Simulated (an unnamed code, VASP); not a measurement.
## One calculation of InPCl2, two programs

```xyz
4
Lattice="4.0834 0.0000 0.0000 -2.0417 3.5363 0.0000 0.0000 0.0000 34.5200" Properties=species:S:1:pos:R:3 pbc="T T T"
In    0.0000    2.3576   16.4301
P     2.0417    1.1788   15.6147
Cl    0.0000    2.3576   18.7634
Cl    2.0417    1.1788   13.5418
```

Change from the starting cell: biaxial strain -0.040, atoms relaxed.

Alike in both runs: task relaxation of the atoms; functional PBE; dispersion D3(BJ); k mesh 9 × 9 × 1; occupations gaussian, width 0.02 eV; no spin polarisation.

|  | VASP | unnamed code |
| --- | --- | --- |
| version | VASP 6.6.1 | unnamed code |
| potentials or method | VASP PAW PBE potentials, release 64 (In_d, P, Cl) | scalar-relativistic, plane waves, PAW |
| plane-wave cutoff (eV) | 520 | 420 |
| valence electrons in the cell | 32 | 32 |

```csv
,VASP,unnamed code,unnamed code less VASP
"gap on the k mesh at the Fermi level, each at its own relaxed structure (eV)",1.73,1.72,-0.002
energy change over the relaxation (meV/atom),-6,-5,+0.4
```

The unnamed code warned: «stress_scf_threshold_loose».

Caveats: spin-orbit coupling is left out, which moves the levels of the heavy elements.
